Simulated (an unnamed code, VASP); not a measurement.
# AlGaP2 (generalised stacking fault on (111) (glide set) of a GaP-AlP solid solution): VASP beside the unnamed code

Wanted: the spread between two codes on one cell, functional and k mesh. Of the first pair: The structure shown is the start of the unnamed-code relaxation below; VASP solves that cell, so the two are compared at the walk's first step.

Method: plane waves, with VASP 6.6.1 beside it; PBE, in the unnamed code.

## 1. The starting structure

The cell holds 72 atoms: 18 Al, 36 P and 18 Ga. Cell: a = 6.683 Å, b = 11.576 Å, c = 19.136 Å, α = 90.0°, β = 86.7°, γ = 90.0°. As first built, before any earlier steps moved the atoms or strained the cell (in the runner's words): zinc-blende GaP (a = 5.4569 A), cell with z along [111], 1 x 3 x 2 periods; the third cell vector is tilted by 0.167 of 1/2[11-2] and lengthened by 0.2 A, so the cell holds one fault (glide set); displaced by a Gaussian of 0.01 A; 18 of 36 Ga sites given to Al at random (lattice constant by Vegard's rule between GaP and AlP). The structure's axis is c.

## 2. The unnamed code: relaxation, PBE

The unnamed code runs on its PAW soft_1 files.

The two programs are compared at the cell with which this relaxation starts, whose forces are those of its first step.

The input, input.yaml:

```yaml
crystal:
  lattice:
    - [6.683310288696762, 0.0, 0.0]
    - [0.0, 11.575832982770613, 0.0]
    - [1.1139073258170895, 0.0, 19.10325610364521]
  atoms:
    - { symbol: Al, position: [0.4964572422377262, 0.1646897702124627, 0.019701810471044932] }
    - { symbol: P, position: [0.479286864995525, 0.1667854148940318, 0.14377835437441075] }
    - { symbol: Ga, position: [0.8010179609176505, 0.1670749994941429, 0.18567438909750336] }
    - { symbol: P, position: [0.7844490069778498, 0.16841489411009175, 0.309469473293339] }
    - { symbol: Ga, position: [0.9975958262438149, 0.0008557034325040062, 0.020195029220853613] }
    - { symbol: P, position: [0.9718943461796319, 0.9999448937248523, 0.1452903768915732] }
    - { symbol: Al, position: [0.30332282416611644, 0.0002579381823183286, 0.18533239753085276] }
    - { symbol: P, position: [0.2809880700493696, 0.9999235634092971, 0.30897244802489027] }
    - { symbol: Ga, position: [0.6066251364317194, 0.0005739668221669587, 0.35108948094911274] }
    - { symbol: P, position: [0.5875186166695862, 0.9981906724960944, 0.4750807600467453] }
    - { symbol: Al, position: [0.49583861917237254, 0.5002450808117622, 0.019928196040785662] }
    - { symbol: P, position: [0.475805412952776, 0.500193646019328, 0.14412218056743223] }
    - { symbol: Ga, position: [0.8006044623833046, 0.4992907518890144, 0.1855387062588165] }
    - { symbol: P, position: [0.781940605429299, 0.49906512172864026, 0.3082141480413106] }
    - { symbol: Al, position: [0.9978180360626073, 0.33291770822026034, 0.021201544476217075] }
    - { symbol: P, position: [0.9745965439893635, 0.3325001868387509, 0.14418770801597766] }
    - { symbol: Ga, position: [0.30208525946192777, 0.3334626194921655, 0.18510940796814865] }
    - { symbol: P, position: [0.2823744000876026, 0.33303785587879275, 0.30974170560425635] }
    - { symbol: Al, position: [0.6081548468879062, 0.3335433870077045, 0.34982814990569555] }
    - { symbol: P, position: [0.5905835686450037, 0.33382863849440925, 0.4733533507744383] }
    - { symbol: Ga, position: [0.10915006596374567, 0.165182439323885, 0.34972124534474364] }
    - { symbol: P, position: [0.08783434738438381, 0.1658861628079464, 0.4731600607187861] }
    - { symbol: Ga, position: [0.411880430965434, 0.1669843129066055, 0.5150456987518549] }
    - { symbol: P, position: [0.3924783361570743, 0.16713435445940797, 0.6388132709448612] }
    - { symbol: Al, position: [0.7216079762386434, 0.16576778638804068, 0.6797185663042249] }
    - { symbol: P, position: [0.6974744281752095, 0.1681169937829244, 0.8043238272205133] }
    - { symbol: Ga, position: [0.9141049879975208, 0.9989834459151481, 0.5155143055753886] }
    - { symbol: P, position: [0.8922248731528848, 0.00037845150494830113, 0.637945738199286] }
    - { symbol: Al, position: [0.22043333731434847, 0.9997882409040627, 0.680010734667701] }
    - { symbol: P, position: [0.19938718680575648, 0.9996428603076797, 0.803088807584072] }
    - { symbol: Ga, position: [0.5270319085908188, 0.00028561636397744214, 0.8455584293282755] }
    - { symbol: P, position: [0.5056604928187628, 0.9991330169966506, 0.9693025046432647] }
    - { symbol: Ga, position: [0.4963606506083596, 0.8322735529830437, 0.020750560028267313] }
    - { symbol: P, position: [0.47579657623614857, 0.8322702251452825, 0.1445175049906117] }
    - { symbol: Al, position: [0.8036373489308948, 0.8339974930915843, 0.18553257541948445] }
    - { symbol: P, position: [0.7809950290568928, 0.8336603874369983, 0.30980153930053916] }
    - { symbol: Ga, position: [0.9965369520358777, 0.6670784868834811, 0.021095398410876192] }
    - { symbol: P, position: [0.9763767344632779, 0.6676898336695071, 0.14438416855003547] }
    - { symbol: Al, position: [0.2999363518956504, 0.6665558546228906, 0.1848671722675234] }
    - { symbol: P, position: [0.2826830916023362, 0.6655165458262787, 0.3099552722193215] }
    - { symbol: Al, position: [0.6124899984759391, 0.6667658303325343, 0.3508764703934055] }
    - { symbol: P, position: [0.5879710552160464, 0.6669513483786265, 0.4743434801258962] }
    - { symbol: Ga, position: [0.11000166070285516, 0.49930348205859837, 0.3495253056644565] }
    - { symbol: P, position: [0.0879508190594284, 0.4998821670716441, 0.4754504407673355] }
    - { symbol: Al, position: [0.41286110143632837, 0.499971956121815, 0.5159475262258039] }
    - { symbol: P, position: [0.39348015719836626, 0.5002436861864639, 0.6390919396060577] }
    - { symbol: Al, position: [0.719405240614781, 0.4990810080450105, 0.6809424546226294] }
    - { symbol: P, position: [0.6984732589348962, 0.5003302516579867, 0.8038372584983781] }
    - { symbol: Al, position: [0.914096028916873, 0.3339356551582359, 0.5150189376433554] }
    - { symbol: P, position: [0.8942905017518807, 0.33279569862819125, 0.6399767349440375] }
    - { symbol: Al, position: [0.22035285955308362, 0.33503282104018595, 0.6796802540246546] }
    - { symbol: P, position: [0.20074545909781813, 0.3329458826916809, 0.8058066449890628] }
    - { symbol: Ga, position: [0.5247595726893459, 0.3315005237820023, 0.845814321622541] }
    - { symbol: P, position: [0.5081949734514127, 0.33200928920512957, 0.9689405046461727] }
    - { symbol: Al, position: [0.024296239977474855, 0.16750714295555755, 0.8453879009391182] }
    - { symbol: P, position: [0.004420519520567811, 0.16750548055050077, 0.9684800721535416] }
    - { symbol: Al, position: [0.10516138367452317, 0.8313920281027491, 0.35079003314785684] }
    - { symbol: P, position: [0.08739512617165812, 0.834329854969755, 0.4735948053401139] }
    - { symbol: Al, position: [0.411913113423202, 0.8320702472640957, 0.5154879224013261] }
    - { symbol: P, position: [0.3918617222613136, 0.8338123842179364, 0.6392793755248277] }
    - { symbol: Ga, position: [0.7179930417749925, 0.8326160504717713, 0.6808373161470725] }
    - { symbol: P, position: [0.6973658635074271, 0.8353362097561177, 0.803746393832638] }
    - { symbol: Ga, position: [0.9112607011810094, 0.66741305562591, 0.5157900162062115] }
    - { symbol: P, position: [0.8942585627381398, 0.6663073653572333, 0.6391001952570874] }
    - { symbol: Ga, position: [0.22167412982062265, 0.6659734278667468, 0.678649438861043] }
    - { symbol: P, position: [0.19737225554658475, 0.6661826919017525, 0.8038044508055152] }
    - { symbol: Ga, position: [0.526618188039081, 0.6663428067507525, 0.845039037530041] }
    - { symbol: P, position: [0.50613039558903, 0.666933476104922, 0.9682538624543642] }
    - { symbol: Ga, position: [0.026981266750403937, 0.5002490398952114, 0.8460646779281168] }
    - { symbol: P, position: [0.00405921191510589, 0.49922197389767503, 0.9710409132588219] }
    - { symbol: Al, position: [0.028803584457710824, 0.8348576075205475, 0.8441300595665102] }
    - { symbol: P, position: [0.004710285813772407, 0.8330079915287454, 0.9696419164726315] }
kpoints:
  mp_grid:
    grid: [2, 1, 1]
hamiltonian:
  xc: pbe
  pseudopotentials:
    kind: paw
    xc_functional: pbe
    paw:
      folder: "./paw"
scf:
  occupations:
    method: gaussian
    width: 0.05
relax:
  f_tol: 0.05
  max_steps: 118
  cell: {}
output:
  forces: true
```

Command:

```bash
$ python workflow.py
```

This run, without the script's others, took 4.8 min on 4 threads of AMD EPYC 7R13 (Zen 3), shared host.

## 3. VASP: single point, PBE, start cell, pair 1

The same cell, functional, mesh and smearing now go to VASP, with its own data sets.

Lines of VASP's logs that name or quote its potential files are left out.

The input, INCAR:

```
SYSTEM = AlGaP2
PREC = Accurate
ENCUT = 400
EDIFF = 1E-06
NELM = 120
ISMEAR = 0
SIGMA = 0.05
LREAL = Auto
ALGO = Normal
GGA = PE
NBANDS = 288
LORBIT = 11
LWAVE = .FALSE.
LCHARG = .FALSE.
ISIF = 2
LASPH = .TRUE.
GGA_COMPAT = .FALSE.
EFERMI = MIDGAP
KPAR = 2
```

The input, POSCAR:

```
AlGaP2
1.0
    6.6833100000      0.0000000000      0.0000000000
    0.0000000000     11.5758330000      0.0000000000
    1.1139070000      0.0000000000     19.1032560000
Al P Ga
18 36 18
Direct
    0.4964534328      0.1646879322      0.0197034474
    0.3033158959      0.0002591606      0.1853348979
    0.4958323735      0.5002490965      0.0199285399
    0.9978116430      0.3329177261      0.0212005744
    0.6081599463      0.3335397116      0.3498304163
    0.7216123349      0.1657677681      0.6797165886
    0.2204345450      0.9997898207      0.6800097324
    0.8036336161      0.8339961366      0.1855338169
    0.2999371744      0.6665524632      0.1848690087
    0.6124892089      0.6667684304      0.3508773583
    0.4128614619      0.4999726586      0.5159486948
    0.7194031826      0.4990828738      0.6809415107
    0.9141008051      0.3339370912      0.5150169165
    0.2203548467      0.3350342044      0.6796799457
    0.0243014695      0.1675041442      0.8453899168
    0.1051656112      0.8313958918      0.3507883682
    0.4119058166      0.8320697094      0.5154880404
    0.0288060138      0.8348600053      0.8441283517
    0.4792903978      0.1667871332      0.1437765374
    0.7844433828      0.1684112063      0.3094708043
    0.9718928428      0.9999453171      0.1452893685
    0.2809883498      0.9999194010      0.3089735069
    0.5875237864      0.9981916636      0.4750813160
    0.4758063690      0.5001972644      0.1441220282
    0.7819445364      0.4990655964      0.3082144740
    0.9745897858      0.3325030691      0.1441900794
    0.2823713241      0.3330386677      0.3097430093
    0.5905797905      0.3338247882      0.4733538618
    0.0878372492      0.1658887097      0.4731601775
    0.3924735214      0.1671326806      0.6388125668
    0.6974774910      0.1681174910      0.8043236190
    0.8922210930      0.0003801022      0.6379436050
    0.1993824021      0.9996429631      0.8030882275
    0.5056609870      0.9991332805      0.9693007307
    0.4757999119      0.8322683992      0.1445198661
    0.7809918967      0.8336592278      0.3098005911
    0.9763829472      0.6676927699      0.1443837637
    0.2826796937      0.6655158208      0.3099576324
    0.5879759827      0.6669498428      0.4743432219
    0.0879488752      0.4998862717      0.4754529804
    0.3934746657      0.5002404579      0.6390900064
    0.6984713520      0.5003268447      0.8038367910
    0.8942915610      0.3327967845      0.6399746724
    0.2007400709      0.3329436422      0.8058050418
    0.5081900239      0.3320106639      0.9689395358
    0.0044146680      0.1675041442      0.9684788813
    0.0873907682      0.8343330454      0.4735946584
    0.3918572164      0.8338147242      0.6392784560
    0.6973639856      0.8353351331      0.8037478009
    0.8942577116      0.6663105800      0.6391004759
    0.1973775805      0.6661809997      0.8038053827
    0.5061347337      0.6669325655      0.9682537888
    0.0040628440      0.4992210928      0.9710386544
    0.0047147472      0.8330113263      0.9696409869
    0.8010215217      0.1670722098      0.1856751540
    0.9975901282      0.0008552300      0.0201955101
    0.6066180058      0.0005701534      0.3510919814
    0.8006102892      0.4992902023      0.1855390516
    0.3020815871      0.3334619634      0.1851098054
    0.1091441069      0.1651803373      0.3497204874
    0.4118752380      0.1669858230      0.5150430900
    0.9141076964      0.9989864228      0.5155142139
    0.5270334105      0.0002850767      0.8455574275
    0.4963537523      0.8322770379      0.0207503894
    0.9965423048      0.6670794231      0.0210958802
    0.1099993338      0.4993074796      0.3495268032
    0.5247612253      0.3315009814      0.8458139283
    0.7179991807      0.8326139467      0.6808368165
    0.9112634408      0.6674163319      0.5157916535
    0.2216788468      0.6659736712      0.6786487078
    0.5266110549      0.6663451347      0.8450391912
    0.0269869358      0.5002490965      0.8460651943
```

The input, KPOINTS:

```
Automatic mesh
0
Gamma
2 1 1
0 0 0
```

Potentials, in the order of the species: Al, P and Ga_d (PBE family, release 64).

Command:

```bash
$ mpirun -np 8 vasp_std
```

What it wrote:

```text
[banner, memory and clock lines left out]
running    8 mpi-ranks, on    1 nodes
[...]
|                                                                             |
|           W    W    AA    RRRRR   N    N  II  N    N   GGGG   !!!           |
|           W    W   A  A   R    R  NN   N  II  NN   N  G    G  !!!           |
|           W    W  A    A  R    R  N N  N  II  N N  N  G       !!!           |
|           W WW W  AAAAAA  RRRRR   N  N N  II  N  N N  G  GGG   !            |
|           WW  WW  A    A  R   R   N   NN  II  N   NN  G    G                |
|           W    W  A    A  R    R  N    N  II  N    N   GGGG   !!!           |
|                                                                             |
|     For optimal performance we recommend to set                             |
|       NCORE = 2 up to number-of-cores-per-socket                            |
|     NCORE specifies how many cores store one orbital (NPAR=cpu/NCORE).      |
|     This setting can greatly improve the performance of VASP for DFT.       |
|     The default, NCORE=1 might be grossly inefficient on modern             |
|     multi-core architectures or massively parallel machines. Do your        |
|     Unfortunately you need to use the default for GW and RPA                |
|     calculations (for HF NCORE is supported but not extensively tested      |
|     yet).                                                                   |
|                                                                             |

 LDA part: xc-table for (Slater+PW92), standard interpolation
 POSCAR, INCAR and KPOINTS ok, starting setup
[...]
entering main loop
       N       E                     dE             d eps       ncg     rms          rms(c)
DAV:   1     0.421007758116E+04    0.42101E+04   -0.15104E+05  1152   0.162E+03
DAV:   2     0.482047528612E+03   -0.37280E+04   -0.36055E+04  1336   0.434E+02
DAV:   3    -0.258799102247E+03   -0.74085E+03   -0.66969E+03  1408   0.172E+02
DAV:   4    -0.350365958074E+03   -0.91567E+02   -0.90014E+02  1608   0.524E+01
[...]
DAV:  17    -0.340643006192E+03   -0.53303E-05   -0.68204E-05  1304   0.347E-02    0.360E-03
DAV:  18    -0.340643009179E+03   -0.29872E-05   -0.32961E-05  1136   0.146E-02    0.280E-03
DAV:  19    -0.340643009250E+03   -0.70861E-07   -0.94489E-07   744   0.301E-03
   1 F= -.34064301E+03 E0= -.34064301E+03  d E =-.544570E-11
```

Parts of OUTCAR (step 3):

```text
 POSITION                                       TOTAL-FORCE (eV/Angst)
 -----------------------------------------------------------------------------------
      3.33990      1.90640      0.37640        -0.004331      0.318413      1.307044
      2.23360      0.00300      3.54050        -0.065317      0.012891     -0.071285
      3.33600      5.79080      0.38070        -0.036102     -0.145999      1.095998
      6.69230      3.85380      0.40500        -0.007271     -0.158372      1.251376
      4.45420      3.86100      6.68290         0.053000      0.013970      0.116890
      5.57990      1.91890     12.98480        -0.214075      0.087016      0.173778
      2.23070     11.57340     12.99040        -0.181475      0.113085     -0.025051
      5.57760      9.65420      3.54430        -0.146843     -0.124373      0.107792
      2.21050      7.71590      3.53160         0.201276     -0.056482      0.239963
      4.48430      7.71840      6.70290        -0.196145     -0.122442     -0.027321
      3.33400      5.78760      9.85630         0.187557     -0.024978     -0.106305
      5.56650      5.77730     13.00820         0.063549      0.093000     -0.053678
      6.68290      3.86560      9.83850         0.095395     -0.184045      0.187142
      2.22980      3.87830     12.98410         0.012983     -0.198952      0.420630
[...]
-----------------------------------------------------------------------------------
    total drift:                               -0.007392     -0.005305      0.005201

  FREE ENERGIE OF THE ION-ELECTRON SYSTEM (eV)
  ---------------------------------------------------
  free  energy   TOTEN  =      -340.6430092497 eV

  energy  without entropy=     -340.6430092497  energy(sigma->0) =     -340.64300925

[... 1 further part left out ...]
```

The run ends at a pressure of 3.19 GPa, with forces up to 1.5 eV/Å.

## 4. Differences

Known differences besides the potentials themselves: the unnamed code takes its cutoff from its data sets, VASP runs at 400 eV. Total energies have different zeros and are not compared.

Forces on 9 of the 72 atoms, those with the largest forces and the largest differences (eV/Å; atoms numbered as in POSCAR):

```tsv
atom	unnamed code x, y, z	VASP x, y, z
Al1	-0.004, 0.318, 1.309	-0.004, 0.318, 1.307
Al4	-0.007, -0.158, 1.252	-0.007, -0.158, 1.251
P34	0.037, -0.424, -1.259	0.037, -0.441, -1.248
P46	0.052, -0.287, -1.119	0.052, -0.305, -1.108
P52	0.065, 0.043, -1.082	0.066, 0.063, -1.070
P53	0.046, 0.448, -1.378	0.045, 0.465, -1.366
P54	0.051, 0.174, -1.547	0.051, 0.171, -1.527
Ga56	-0.017, -0.091, 1.286	-0.018, -0.091, 1.263
Ga64	-0.021, 0.061, 1.044	-0.022, 0.058, 1.021
```

The forces differ by 4.3 meV/Å r.m.s., which is 1.3 % of the r.m.s. force of 0.326 eV/Å (both taken over all components).

## 5. The unnamed code: relaxation, PBE

This run makes the geometry at which the two programs are then compared. The cell compared in this pair holds 1505.85 Å³, against 1477.92 Å³ for the pair before.

The structure compared here is the end of the unnamed-code relaxation.

This is the run of step 2 again, met here at its other cell.

(Continued in part 2 of 2.)

[Lines on the potential files, build, host, timing and source positions are cut from VASP's logs without a mark.]

[Logs are printed without paths, hosts, clocks, repeated set-up lines and the standing remarks that a program may print on its own settings, such as how far it seeks lower states.]

[Hosts, paths, dates, database ids (printed as entryN), source tags and the programs' standing remarks are cut or masked in the printed files.]

[VASP runs that did not converge can be left out without a line of their own.]
